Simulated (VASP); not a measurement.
# Li3TaB4 (Im-3m) in VASP: notebook

One crystal, Li3TaB4, is run at these levels: PBE; tasks: single point, relaxation of cell and atoms.

Program: VASP 6.6.1. These are calculated values, not measurements. Logs are shortened: lines on timing, memory, paths and dates and some standing lists are left out, and cuts for length are marked.

### 1 The cell of the first run

It takes space group Im-3m (No. 229, cubic). The conventional cell has a = 5.371 Å, b = 5.371 Å, c = 5.371 Å, α = 90.00°, β = 90.00°, γ = 90.00°. Around Li (site symmetry 4/mmm) lie 8 B at 2.33 Å. Ta (site symmetry m-3m) has 8 B at 2.33 Å as nearest neighbours. B (site symmetry -3m) has 6 Li at 2.33 Å and 2 Ta at 2.33 Å as nearest neighbours.

The cell was built by a generator and needn't be a form met in nature.

### 2 Single point, PBE (species swapped into the Tl3VS4 type (I-43m, No. 217))

INCAR reads:

```
PREC = Accurate ; ENCUT = 520
EDIFF = 1E-6 ; ISMEAR = 0
SIGMA = 0.1 ; LREAL = False
LASPH = True ; NELM = 100
ALGO = Fast ; ISIF = 2
LWAVE = False ; LCHARG = True
GGA = PE ; LELF = True
LVHAR = True ; NBANDS = 26
```

KPOINTS reads:

```
regular mesh
0
Gamma
  10 10 10
```

POSCAR reads:

```
Li3TaB4
1.0
   -2.6856785132      2.6856785132      2.6856785132
    2.6856785132     -2.6856785132      2.6856785132
    2.6856785132      2.6856785132     -2.6856785132
Li Ta B
3 1 4
Direct
    0.0000000000      0.5000000000      0.5000000000
    0.5000000000      0.5000000000      0.0000000000
    0.5000000000      0.0000000000      0.5000000000
    0.0000000000      0.0000000000      0.0000000000
    0.0000000000      0.0000000000      0.5000000000
    0.5000000000      0.0000000000      0.0000000000
    0.0000000000      0.5000000000      0.0000000000
    0.5000000000      0.5000000000      0.5000000000
```

Potentials or basis: VASP PAW PBE potentials, release 64 (Li_sv, Ta_pv, B).

Launch:

```bash
cat potpaw_PBE.64/Li_sv/POTCAR potpaw_PBE.64/Ta_pv/POTCAR potpaw_PBE.64/B/POTCAR > POTCAR
mpirun -np 1 vasp_std > vasp.out
```

OUTCAR:

```text
PREC = Accurate
   ENCUT = 520
   EDIFF = 1E-6
   ISMEAR = 0
   LREAL = False
   LASPH = True
   NELM = 100
   ISIF = 2
   GGA = PE

 ion  position               nearest neighbor table
   1  0.000  0.500  0.500-   5 2.33   6 2.33   7 2.33   8 2.33   7 2.33   5 2.33   8 2.33   6 2.33
                             4 2.69   4 2.69
   2  0.500  0.500  0.000-   5 2.33   6 2.33   7 2.33   8 2.33   8 2.33   6 2.33   7 2.33   5 2.33
                             4 2.69   4 2.69
   3  0.500  0.000  0.500-   5 2.33   6 2.33   7 2.33   8 2.33   6 2.33   8 2.33   5 2.33   7 2.33
                             4 2.69   4 2.69
   4  0.000  0.000  0.000-   5 2.33   6 2.33   7 2.33   8 2.33   5 2.33   7 2.33   6 2.33   8 2.33
                             3 2.69   1 2.69   1 2.69   3 2.69   2 2.69   2 2.69
   5  0.000  0.000  0.500-   1 2.33   2 2.33   3 2.33   4 2.33   4 2.33   1 2.33   3 2.33   2 2.33

   6  0.500  0.000  0.000-   1 2.33   2 2.33   3 2.33   4 2.33   3 2.33   2 2.33   4 2.33   1 2.33

   7  0.000  0.500  0.000-   1 2.33   2 2.33   3 2.33   4 2.33   1 2.33   4 2.33   2 2.33   3 2.33

   8  0.500  0.500  0.500-   1 2.33   2 2.33   3 2.33   4 2.33   2 2.33   3 2.33   1 2.33   4 2.33

  LATTYP: Found a body centered cubic cell.
 ALAT       =     5.3713570264

  Lattice vectors:

 A1 = (  -2.6856785132,   2.6856785132,   2.6856785132)
 A2 = (   2.6856785132,  -2.6856785132,   2.6856785132)
 A3 = (   2.6856785132,   2.6856785132,  -2.6856785132)

Analysis of symmetry for initial positions (statically):
=====================================================================
 Subroutine PRICEL returns:
 Original cell was already a primitive cell.

 Routine SETGRP: Setting up the symmetry group for a
 body centered cubic supercell.

 Subroutine GETGRP returns: Found 48 space group operations
 (whereof 48 operations were pure point group operations)
 out of a pool of 48 trial point group operations.

The static configuration has the point symmetry O_h .

Analysis of symmetry for dynamics (positions and initial velocities):
=====================================================================
 Subroutine PRICEL returns:
 Original cell was already a primitive cell.

 Routine SETGRP: Setting up the symmetry group for a
 body centered cubic supercell.

 Subroutine GETGRP returns: Found 48 space group operations
 (whereof 48 operations were pure point group operations)
 out of a pool of 48 trial point group operations.

The dynamic configuration has the point symmetry O_h .

 Subroutine INISYM returns: Found 48 space group operations
 (whereof 48 operations are pure point group operations),
 and found     1 'primitive' translations

----------------------------------------------------------------------------------------

                                     Primitive cell

  volume of cell :      77.4858

  direct lattice vectors                    reciprocal lattice vectors
    -2.685678513  2.685678513  2.685678513     0.000000000  0.186172693  0.186172693
     2.685678513 -2.685678513  2.685678513     0.186172693  0.000000000  0.186172693
     2.685678513  2.685678513 -2.685678513     0.186172693  0.186172693  0.000000000

  length of vectors
     4.651731638  4.651731638  4.651731638     0.263287947  0.263287947  0.263287947

  position of ions in fractional coordinates (direct lattice)
     0.000000000  0.500000000  0.500000000
     0.500000000  0.500000000  0.000000000
     0.500000000  0.000000000  0.500000000
     0.000000000  0.000000000  0.000000000
     0.000000000  0.000000000  0.500000000
     0.500000000  0.000000000  0.000000000
     0.000000000  0.500000000  0.000000000
     0.500000000  0.500000000  0.500000000

  ion indices of the primitive-cell ions
   primitive index   ion index
                 1           1
                 2           2
                 3           3
                 4           4
                 5           5
                 6           6
                 7           7
                 8           8

----------------------------------------------------------------------------------------

 KPOINTS: regular mesh

Automatic generation of k-mesh.
 Grid dimensions read from file:
 generate k-points for:   10   10   10

 Generating k-lattice:

  Cartesian coordinates                     Fractional coordinates (reciprocal lattice)
     0.000000000  0.018617269  0.018617269     0.100000000  0.000000000  0.000000000
     0.018617269  0.000000000  0.018617269     0.000000000  0.100000000  0.000000000
     0.018617269  0.018617269  0.000000000     0.000000000  0.000000000  0.100000000

  Length of vectors
     0.026328795  0.026328795  0.026328795

  Shift w.r.t. Gamma in fractional coordinates (k-lattice)
     0.000000000  0.000000000  0.000000000

 Subroutine IBZKPT returns following result:
 ===========================================

 Found     47 irreducible k-points:

 Following reciprocal coordinates:
            Coordinates               Weight
  0.000000  0.000000  0.000000      1.000000
  0.100000  0.000000  0.000000     12.000000
  0.200000  0.000000  0.000000     12.000000
  0.300000  0.000000  0.000000     12.000000
  0.400000  0.000000  0.000000     12.000000
  0.500000  0.000000  0.000000      6.000000
[... 16 lines left out ...]
  0.300000  0.300000  0.100000      8.000000
 -0.300000  0.300000  0.100000     24.000000
 [... further k-points ...]
   k-points           NKPTS =     47   k-points in BZ     NKDIM =     47   number of bands    NBANDS=     26
   number of dos      NEDOS =    301   number of ions     NIONS =      8
   total plane-waves  NPLWV =  46656
   dimension x,y,z NGX =    36 NGY =   36 NGZ =   36
   dimension x,y,z NGXF=    72 NGYF=   72 NGZF=   72
   ions per type =               3   1   4
   NGX,Y,Z   is equivalent  to a cutoff of  12.87, 12.87, 12.87 a.u.
   NGXF,Y,Z  is equivalent  to a cutoff of  25.73, 25.73, 25.73 a.u.
 SYSTEM =  unknown system
   PREC   = accura    normal or accurate (medium, high low for compatibility)
   ISTART =      0    job   : 0-new  1-cont  2-samecut
   ICHARG =      2    charge: 1-file 2-atom 10-const
   ISPIN  =      1    spin polarized calculation?
   LNONCOLLINEAR =      F non collinear calculations
   LSORBIT =      F    spin-orbit coupling
   LASPH  =      T    aspherical Exc in radial PAW
   ENCUT  =  520.0 eV  38.22 Ry    6.18 a.u.   8.65  8.65  8.65*2*pi/ulx,y,z
   NELM   =    100;   NELMIN=  2; NELMDL= -5     # of ELM steps
   EDIFF  = 0.1E-05   stopping-criterion for ELM
   LREAL  =      F    real-space projection
   EDIFFG = 0.1E-04   stopping-criterion for IOM
   NSW    =      0    number of steps for IOM
   IBRION =     -1    ionic relax: 0-MD 1-quasi-New 2-CG
   NFREE  =      0    steps in history (QN), initial steepest desc. (CG)
   ISIF   =      2    stress and relaxation
   ISYM   =      2    0-nonsym 1-usesym 2-fastsym
   POTIM  = 0.5000    time-step for ionic-motion
   TEBEG  =    0.0;   TEEND  =   0.0 temperature during run
   PSTRESS=    0.0 pullay stress
   NELECT =      32.0000    total number of electrons
   NUPDOWN=      -1.0000    fix difference up-down
   EMIN   =  10.00;   EMAX   =-10.00  energy-range for DOS
   EFERMI =   0.00;   METHOD = LEGACY
   ISMEAR =     0;   SIGMA  =   0.10  broadening in eV -4-tet -1-fermi 0-gaus
   EFERMI_NEDOS =   21; number of points for ismear=-14 and -15
   IALGO  =     68    algorithm
   IMIX   =      4    mixing-type and parameters
     AMIX     =   0.40;   BMIX     =  1.00
     AMIX_MAG =   1.60;   BMIX_MAG =  1.00
  volume/ion in A,a.u.               =       9.69        65.36
  Fermi-wavevector in a.u.,A,eV,Ry     =   1.219132  2.303826 20.222112  1.486283
  Thomas-Fermi vector in A             =   2.354395
   LORBIT       =      0    0 simple, 1 ext, 2 COOP (PROOUT), +10 PAW based schemes
   GGA     = PE    functional components
   LHFCALC =     F    Hartree Fock is set to
   AEXX    =    0.0000 exact exchange contribution
   IVDW    =     0    specifies the selected vdW correction
   LEPSILON=     F    determine dielectric tensor
   LRPA    =     F    only Hartree local field effects (RPA)
 non-spin polarized calculation
 RMM-DIIS sequential band-by-band and
 Gauss-broadening in eV      SIGMA  =   0.10
  energy-cutoff  :      520.00
  volume of cell :       77.49
 maximum number of plane-waves:      2110
   NGX = 17   NGY = 17   NGZ = 17

 number of electron      32.0000020 magnetization

 Free energy of the ion-electron system (eV)
  ---------------------------------------------------
  ext. energy  EPLUGINS =         0.00000000
  ---------------------------------------------------
  free energy    TOTEN  =       -41.29857285 eV

  energy without entropy =      -41.28718836  energy(sigma->0) =      -41.29288061

 E-fermi :   5.0898     XC(G=0): -11.0477

 val. band max:        5.0567804439   @ k =   0.2000   0.1000   0.0000
 cond. band min:       5.1012246990   @ k =  -0.4000   0.4000   0.4000
 fundamental gap:      0.0444442552
 Fermi energy:         5.0898117569

 k-point     1 :       0.0000    0.0000    0.0000
  band No.  band energies     occupation
      1     -40.2433      2.00000
      2     -40.1975      2.00000
      3     -40.1975      2.00000
      4     -28.8736      2.00000
      5     -28.8736      2.00000
      6     -28.8736      2.00000
[... 18 lines left out ...]
     25      11.5584      0.00000
     26      11.6486      0.00000

 k-point     2 :       0.1000    0.0000    0.0000
  band No.  band energies     occupation
      1     -40.2424      2.00000
      2     -40.1985      2.00000
      3     -40.1976      2.00000
      4     -28.8736      2.00000
      5     -28.8734      2.00000
      6     -28.8732      2.00000
[... 18 lines left out ...]
     25      11.4543      0.00000
[... 608 lines left out ...]
     25      11.0485      0.00000
     26      12.9227      0.00000

 k-point    24 :      -0.3000    0.3000    0.1000
  band No.  band energies     occupation
      1     -40.2348      2.00000
      2     -40.2079      2.00000
      3     -40.1962      2.00000
      4     -28.8737      2.00000
      5     -28.8731      2.00000
      6     -28.8712      2.00000
[... 18 lines left out ...]
     25      11.2827      0.00000
     26      11.4080      0.00000

 [... further k-points ...]

------------------------ aborting loop because EDIFF is reached ----------------------------------------

  FORCE on cell =-STRESS in cart. coord.  units (eV):
  Direction    XX          YY          ZZ          XY          YZ          ZX
  --------------------------------------------------------------------------------------
  -------------------------------------------------------------------------------------
  Total        0.0616877      0.0616877      0.0616877     -0.0000000     -0.0000000     -0.0000000
  in kB        1.2755188      1.2755188      1.2755188     -0.0000000     -0.0000000     -0.0000000
  external PRESSURE =       1.2755188 kB  Pullay stress =       0.0000000 kB

 VOLUME and BASIS-vectors are now :
 -----------------------------------------------------------------------------
  energy-cutoff  :      520.00
  volume of cell :       77.49
      direct lattice vectors                 reciprocal lattice vectors
    -2.685678513  2.685678513  2.685678513     0.000000000  0.186172693  0.186172693
     2.685678513 -2.685678513  2.685678513     0.186172693  0.000000000  0.186172693
     2.685678513  2.685678513 -2.685678513     0.186172693  0.186172693  0.000000000

 POSITION                                       TOTAL-FORCE (eV/Angst)
 -----------------------------------------------------------------------------------
      2.68568      0.00000      0.00000        -0.000000      0.000000      0.000000
      0.00000      0.00000      2.68568         0.000000     -0.000000     -0.000000
      0.00000      2.68568      0.00000        -0.000000      0.000000     -0.000000
      0.00000      0.00000      0.00000         0.000000      0.000000      0.000000
      1.34284      1.34284     -1.34284        -0.000000     -0.000000      0.000000
     -1.34284      1.34284      1.34284         0.000000      0.000000      0.000000
      1.34284     -1.34284      1.34284        -0.000000     -0.000000      0.000000
      1.34284      1.34284      1.34284        -0.000000      0.000000      0.000000
 -----------------------------------------------------------------------------------
    total drift:                                0.000000     -0.000000     -0.000000

  FREE ENERGIE OF THE ION-ELECTRON SYSTEM (eV)
  ---------------------------------------------------
  free  energy   TOTEN  =       -41.2985728529 eV

  energy  without entropy=      -41.2871883649  energy(sigma->0) =      -41.29288061
```

Wall time 2.4 min (1 thread of Intel Xeon 6975P-C (Granite Rapids), shared host); peak memory 0.26 GiB.

Results:

```
Free energy            : -41.2986 eV
Band gap on the k mesh : none (metal or under the smearing width)
```

Levels at points of the mesh, in eV from the Fermi level:
| k point | band 14 | band 15 | band 16 | band 17 | band 18 | band 19 |
| --- | --- | --- | --- | --- | --- | --- |
| (0.00, 0.00, 0.00) | -2.56 | -2.56 | -2.56 | 0.16 | 0.16 | 3.38 |
| (0.50, 0.00, 0.00) | -2.66 | -2.02 | -0.33 | 0.89 | 1.54 | 1.82 |
| (0.50, 0.50, 0.50) | -3.36 | -3.36 | -0.56 | 3.02 | 3.02 | 3.02 |

Caveat: the cutoff is under 1.25 times the usual one of these potentials, so pressure, stress and relaxed cells hold a basis-set (Pulay) error.

(Continued in part 2 of 2.)
